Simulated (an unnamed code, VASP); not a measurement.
**SnS2 (1T-SnS2, 2 layers, AA stacking) in two plane-wave programs**

Wanted: the spread between two codes on one cell, functional and k mesh. Of the first pair: The structure shown is the start of the unnamed-code relaxation below; VASP solves that cell, so the two are compared at the walk's first step.

Method: plane waves, with VASP 6.6.1 beside it; PBE with D3(BJ), in the unnamed code.

### Step 1. The starting structure

The cell holds 6 atoms: 4 S and 2 Sn. Cell: a = 3.700 Å, b = 3.700 Å, c = 23.930 Å, α = 90.0°, β = 90.0°, γ = 120.0°. Vacuum lies along c.

### Step 2. The unnamed code: relaxation, PBE with D3(BJ)

The unnamed code runs on its default PAW (the set named soft_2) files.

The two programs are compared at the cell with which this relaxation starts, whose forces are those of its first step.

input.yaml

```yaml
crystal:
  lattice:
    - [3.7, 0.0, 0.0]
    - [-1.85, 3.204293994, 0.0]
    - [0.0, 0.0, 23.9303336853]
  atoms:
    - { symbol: S, position: [0.6666666667, 0.3333333333, 0.3551977215] }
    - { symbol: Sn, position: [0.0, 0.0, 0.3931237878] }
    - { symbol: S, position: [0.3333333333, 0.6666666667, 0.4310498541] }
    - { symbol: S, position: [0.6666666667, 0.3333333333, 0.5689501459] }
    - { symbol: Sn, position: [0.0, 0.0, 0.6068762122] }
    - { symbol: S, position: [0.3333333333, 0.6666666667, 0.6448022785] }
kpoints:
  mp_grid: { grid: [12, 12, 1] }
hamiltonian:
  xc: pbe
  dispersion: d3bj
scf:
  occupations: { method: fermi_dirac, width: 0.05 }
  convergence: { dr2_threshold: 1.0e-08 }
efield:
  axis: 3
  dipole_correction: true
  ramp_position: 0.97
  ramp_width: 0.04
relax:
  f_tol: 0.01
  cell: { fix: [c, alpha, beta] }
output:
  write_potential: true
  write_density: true
  volumetric_format: npy
```

On the command line:

```bash
> dft run input.yaml --threads 4 --pin off --max-ram 8192MiB --backend cpu --events-out ev --progress --plain --runs-dir out
```

Numbers of over 12 decimals in the logs are rounded to 6 here.

The log of the run:

```text
Warning: relax.cell: scf.convergence.dr2_threshold = 1e-8 eV is looser than the 6e-10 eV advised for a relaxation that steers and ends on the stress (1e-10 eV for each atom of the cell: 6). What an SCF threshold leaves in a stress goes as its square root, and in the free energy as the threshold itself, and one threshold admits the most on a small cell: [figures from the program's tests cut] Set scf.convergence.dr2_threshold to 6e-10 eV or tighter. The threshold is an SCF's pass mark: one that does not reach it within its budget of iterations ends unconverged, or closes short of it on a stop that the run arms, and scf.convergence.dr2_threshold's page says what that costs each kind of run
Engine: dft, aarch64-unknown-linux-gnu
Pseudopotentials: kind: paw
Pseudopotential: S, paw, valence charge 6, recommended cutoff 420 eV (normal), S.paw
Pseudopotential: Sn, paw, valence charge 14, recommended cutoff 420 eV (normal), Sn.paw
Functional definition: PBE
  parameter kappa = 0.804
  parameter beta = 0.066725
  exchange = pbe_x(kappa = kappa, mu = beta*pi^2/3)
  correlation = pbe_c(beta = beta)
Crystal: 6 atoms, lattice volume = 283.715 Å³
Basis set: ecut = 420 eV, 5575 PW (Γ), exchange–correlation on 50×50×320 points (8 copies of the dense FFT grid, shifted against one another)
Bands: 32, of which v1, the nominal top of the filled ones, is band 26 counted from 1 (25 counted from 0)
Symmetry: 6 space group operations
k-points: 19 of 144 (time reversal used)
Non-local potential: S, projectors of the file, l = 0: 2, l = 1: 2, l = 2: 2
Non-local potential: Sn, projectors of the file, l = 0: 2, l = 1: 2, l = 2: 2, l = 3: 2
PAW form: soft (Blöchl's): semilocal exchange-correlation on the pseudo side does not see the compensation charge
PAW one-centre angular grid: S, 110 points (default); XC on 64 Gauss nodes
PAW one-centre angular grid: Sn, 590 points (default); XC on 64 Gauss nodes
Initial density: superposition of atomic densities (neutral atoms: chi_scale 0, normalization atom), corrected by the library's trained network
Initial wavefunctions: pseudopotential atomic-orbital guess
Functional: x = pbe(κ = 0.804, μ = 0.219515), c = pbe(β = 0.066725)
SCF iter   1: F=—  HF=-15653.522076 eV  |F-HF|=—  |Δ(HF+E_count)|=         —  Δρ=2.84e-3  dr2=3.54e-2  ethr=1.77e-3  p=0.000 e·Å  D=6.54e-5 V/Å  ΔV_dip=-0.00 eV  dr2_dipole=2.05e-9  V_vac-E_F(+/−)=5.17/5.17 eV  ⟨swp⟩=12.9  Hψ=4258  notcnv=0
efield: sawtooth ramp at fractional position 0.9700 (set: `efield.ramp_position`, or a place that a band, a saddle search or an elastic batch's reference lends), width 0.0400; the density the first Hamiltonian is built on has a dipole p = 0.000 e·Å; the dipole correction subtracts the counter field D = 6.54e-5 V/Å, which shifts the + side's vacuum level by -0.00 eV against the − side's; the planar-averaged density in the ramp window peaks in size at 1.0e-5 e/Å³
preconditioner: auto → Resta (q_TF=auto, 2.056 Å⁻¹)  ε∞=1.9  [insulator: Δε(μ)=1.454 eV  Ē_g=16.511 eV  σ=0.050 eV  W_gap=1.00  n_scr=44 (ndim 8)  ℏωp=15.9 eV  f_vac=0.569  D(μ)=0.00/eV (n_scr^D=0)  ε∞_Penn≈1.9  vacuum switching on, ρ_ref=2.0e-2 e/Å³]
SCF iter   2: F=—  HF=-15653.506842 eV  |F-HF|=—  |Δ(HF+E_count)|=   1.52e-2  Δρ=1.04e-3  dr2=2.70e-3  ethr=6.81e-5  p=0.000 e·Å  D=6.44e-5 V/Å  ΔV_dip=-0.00 eV  dr2_dipole=4.70e-8  V_vac-E_F(+/−)=5.08/5.08 eV  ⟨swp⟩=2.3  Hψ=1068  notcnv=0  defer=30
SCF iter   3: F=—  HF=-15653.507090 eV  |F-HF|=—  |Δ(HF+E_count)|=   2.48e-4  Δρ=4.17e-4  dr2=1.34e-3  ethr=5.20e-6  p=-0.000 e·Å  D=-3.28e-5 V/Å  ΔV_dip=0.00 eV  dr2_dipole=5.50e-8  V_vac-E_F(+/−)=5.03/5.02 eV  ⟨swp⟩=2.1  Hψ=910  notcnv=0  defer=30
SCF iter   4: F=—  HF=-15653.507194 eV  |F-HF|=—  |Δ(HF+E_count)|=   1.04e-4  Δρ=2.25e-4  dr2=2.24e-4  ethr=2.57e-6  p=0.000 e·Å  D=1.95e-5 V/Å  ΔV_dip=-0.00 eV  dr2_dipole=8.73e-9  V_vac-E_F(+/−)=5.04/5.04 eV  ⟨swp⟩=2.1  Hψ=736  notcnv=0  defer=30
SCF iter   5: F=—  HF=-15653.507319 eV  |F-HF|=—  |Δ(HF+E_count)|=   1.25e-4  Δρ=6.66e-5  dr2=1.42e-5  ethr=4.31e-7  p=0.000 e·Å  D=2.51e-6 V/Å  ΔV_dip=-0.00 eV  dr2_dipole=4.14e-11  V_vac-E_F(+/−)=5.03/5.03 eV  ⟨swp⟩=2.3  Hψ=830  notcnv=0  defer=30
SCF iter   6: F=—  HF=-15653.507419 eV  |F-HF|=—  |Δ(HF+E_count)|=   9.98e-5  Δρ=1.42e-5  dr2=7.02e-7  ethr=2.74e-8  p=0.000 e·Å  D=4.17e-6 V/Å  ΔV_dip=-0.00 eV  dr2_dipole=5.81e-10  V_vac-E_F(+/−)=5.03/5.03 eV  ⟨swp⟩=2.3  Hψ=960  notcnv=0  defer=30
[...]
SCF iter   1: F=—  HF=-15660.558777 eV  |F-HF|=—  |Δ(HF+E_count)|=         —  Δρ=1.14e-5  dr2=4.72e-8  ethr=1.33e-6  p=-0.000 e·Å  D=-9.71e-7 V/Å  ΔV_dip=0.00 eV  dr2_dipole=1.91e-10  V_vac-E_F(+/−)=5.94/5.94 eV  ⟨swp⟩=4.4  Hψ=5285  notcnv=0
efield: sawtooth ramp at fractional position 0.9700 (set: `efield.ramp_position`, or a place that a band, a saddle search or an elastic batch's reference lends), width 0.0400; the density the first Hamiltonian is built on has a dipole p = -0.000 e·Å; the dipole correction subtracts the counter field D = -9.71e-7 V/Å, which shifts the + side's vacuum level by +0.00 eV against the − side's; the planar-averaged density in the ramp window peaks in size at 1.1e-7 e/Å³
eigensolver tolerance schedule: the retry pair's looser diagonalisation over-reported the residual by 14626.63 of it (diagonalisation noise at an unbounded share of the residual, at the tolerance the schedule requests for it); recorded, not acted on — ethr = c·dr2/N_el stays at c = 1.0e-1
preconditioner: auto → Resta (q_TF=auto, 2.062 Å⁻¹)  ε∞=2.1  [insulator: Δε(μ)=1.518 eV  Ē_g=15.504 eV  σ=0.050 eV  W_gap=1.00  n_scr=44 (ndim 8)  ℏωp=16.0 eV  f_vac=0.500  D(μ)=0.00/eV (n_scr^D=0)  ε∞_Penn≈2.1  vacuum switching on, ρ_ref=1.7e-2 e/Å³]
SCF iter   2: F=—  HF=-15660.558786 eV  |F-HF|=—  |Δ(HF+E_count)|=   9.36e-6  Δρ=5.90e-6  dr2=1.86e-8  ethr=9.08e-11  p=0.000 e·Å  D=2.98e-6 V/Å  ΔV_dip=-0.00 eV  dr2_dipole=4.44e-10  V_vac-E_F(+/−)=5.94/5.94 eV  ⟨swp⟩=4.2  Hψ=1700  notcnv=0
SCF iter   3: F=—  HF=-15660.558786 eV  |F-HF|=—  |Δ(HF+E_count)|=   5.12e-8  Δρ=1.87e-6  dr2=3.69e-8  ethr=1.92e-11  p=-0.000 e·Å  D=-1.21e-5 V/Å  ΔV_dip=0.00 eV  dr2_dipole=1.19e-8  V_vac-E_F(+/−)=5.94/5.94 eV  ⟨swp⟩=14.0  Hψ=4908  notcnv=0
SCF iter   4: F=-15660.558786 eV  HF=-15660.558786 eV  |F-HF|=7.93e-9  |Δ(HF+E_count)|=   4.96e-9  Δρ=9.27e-7  dr2=6.42e-9  ethr=1.92e-11  p=0.000 e·Å  D=6.11e-6 V/Å  ΔV_dip=-0.00 eV  dr2_dipole=2.38e-9  V_vac-E_F(+/−)=5.94/5.94 eV  ⟨swp⟩=7.7  Hψ=4040  notcnv=0
SCF 9 converged in 4 iterations: F = -15660.558786 eV  dr2 = 6.42e-9
relax step   9: F+E_penalty+E_count = -15660.55878597 eV  Δ(F+E_penalty+E_count) = +5.905e-4 eV  max|allowed force component| = 5.179e-3 eV/Å  Δτ_max = 0.0000 Å  P = -0.005 GPa  Ω = 278.744 Å³  fix = [c, alpha, beta]  reactions: c +0.004 GPa  stress off target by 8.89e-3 GPa on what of the cell is left free  SCF on the basis re-selected at this cell (its energy is not comparable with the rows above)  (4 SCF iters)
basis re-selected at this cell: Δ(F+E_penalty+E_count) = +5.905e-4 eV, ΔP = -0.025 GPa vs the last step (what re-selecting the basis moved, of the pressure what is left beyond the Pulay correction that the steps carried, after the strain that the cell walked since its last selection, with what the two solves' SCF thresholds leave and, on support functions, any second-order correction that the steps lacked; it is no m [...]
WARN: The output density's exchange-correlation potential varies sharply where the density is thin. Do not read a vacuum level from v_tot or v_xc, or from such a field of the output density. On a cell that repeats whose density bears no net charge and no dipole along the vacuum's axis use v_es (v_loc + v_h of the components); under efield.dipole_correction with no amplitude use v_es + v_field, which holds any externa [...]
SCF converged after 4 iterations
Free energy (F): -15660.558786 eV
Harris-Foulkes:  -15660.558786 eV  (|F-HF|=7.93e-9)
Internal energy: -15660.558786 eV  (E = F + TS)
E sigma→0 (E₀):  -15660.558786 eV
Entropy (-TS):   -0.000000 eV (-0.000 meV/atom)
Fermi energy:    0.462921 eV
Dipole field:    D = -0.000050 V/Å  (p = -0.000076 e·Å, saw-weighted, corrected)
Work function:   Φ+ = 5.9365 eV   Φ− = 5.9353 eV
Levels:          The Fermi level and band energies are counted from a zero that moves with the ramp; work functions are not
--- Per-component energies (eV) ---
  E_band       = -586.000091
  E_kinetic    = 800.476818
  E_local      = -28239.997837  (includes V_loc(G=0)·N_el)
  E_nonlocal   = 53.962862
  E_hartree    = 14043.248964
  E_xc         = -1149.124006
  E_vxc        = -537.086829  (∫ρ·V_xc dr)
  E_paw        = -10686.447728  (= ΣΔE_a)
  E_vpaw       = -749.849853  (= ΣTr[D̂ρ^β])
  E_aug_tail   = 0.000006  (compensation charges beyond the density's cutoff)
  E_efield     = 0.000000  (sawtooth field / dipole correction)
  E_vefield    = 0.000616  (∫n·V_field dr)
  E_ewald      = 9518.992161
  E_disp       = -1.670026  (pairwise vdW)
  E_smearing   = -0.000000  (= −TS)
  E_closure    = -0.000000  (closes the sum)
  Σ components = -15660.558786   (vs F -15660.558786, Δ=0.00e0)
--- Forces (eV/Å), atoms counted from 1 ---
  atom   1  S      0.00000000     0.00000000     0.00045160
  atom   2  Sn     0.00000000    -0.00000000    -0.00517649
  atom   3  S      0.00000000    -0.00000000     0.00267236
  atom   4  S      0.00000000     0.00000000    -0.00259864
  atom   5  Sn     0.00000000     0.00000000     0.00503913
  atom   6  S      0.00000000    -0.00000000    -0.00037343
  max |Σ_I F_I| component: 1.45e-5 eV/Å
--- Stress (GPa, compression-positive) ---
       -0.008891       0.000000       0.000000
        0.000000      -0.008891      -0.000000
        0.000000      -0.000000       0.003551
  P = ⅓ Tr σ = -0.0047 GPa (-0.047 kbar)
--- Band table (eV; the first three rows and the last of 19) ---
  k-point 0: bands = [... 22 lower, -0.5268, -0.5268, -0.4517, -0.4517, 1.8461, 2.4962, 3.4447, 3.4810, ... 2 higher]
  k-point 1: bands = [... 22 lower, -0.7592, -0.5659, -0.4661, -0.3767, 2.2198, 2.6176, 3.8355, 3.8841, ... 2 higher]
  k-point 2: bands = [... 22 lower, -1.2961, -0.5310, -0.4661, -0.3415, 2.4637, 2.6585, 4.2569, 4.4688, ... 2 higher]
  k-point 18: bands = [... 22 lower, -1.3371, -1.3371, -0.7505, -0.7505, 1.9811, 2.5402, 5.4130, 5.4130, ... 2 higher]
--- Relaxed structure (8 steps of the walk, 8 accepted, 1 SCFs on fresh bases) ---
  F+E_penalty+E_count = -15660.55878597 eV   max|allowed force component| = 5.179e-3 eV/Å   (the final SCF, on the basis selected at the relaxed cell)
  cell:  # Å, volume = 278.7436 Å³
    - [3.667438, 0, 0]
    - [-1.833719, 3.176095, 0]
    - [0, 0, 23.9303336853]
  atoms:
    - { symbol: S, position: [0.666667, 0.333333, 0.316646] }
    - { symbol: Sn, position: [0, 0, 0.378600] }
    - { symbol: S, position: [0.333333, 0.666667, 0.440435] }
    - { symbol: S, position: [0.666667, 0.333333, 0.559565] }
    - { symbol: Sn, position: [0, 0, 0.621400] }
    - { symbol: S, position: [0.333333, 0.666667, 0.683354] }
```

Run time: 45 s. Hardware: 4 threads of Arm Neoverse V1, shared host; peak memory 0.73 GiB.

The column dr2 measures how far the density is from self-consistency, as an energy; F and HF (Harris–Foulkes) agree once it is small.

[end of part 1 of 3]

[Lines on the potential files, build, host, timing and source positions are cut from VASP's logs without a mark.]

[Logs are printed without paths, hosts, clocks, repeated set-up lines and the standing remarks that a program may print on its own settings, such as how far it seeks lower states.]

[Hosts, paths, dates, database ids (printed as entryN), source tags and the programs' standing remarks are cut or masked in the printed files.]

[VASP runs that did not converge can be left out without a line of their own.]
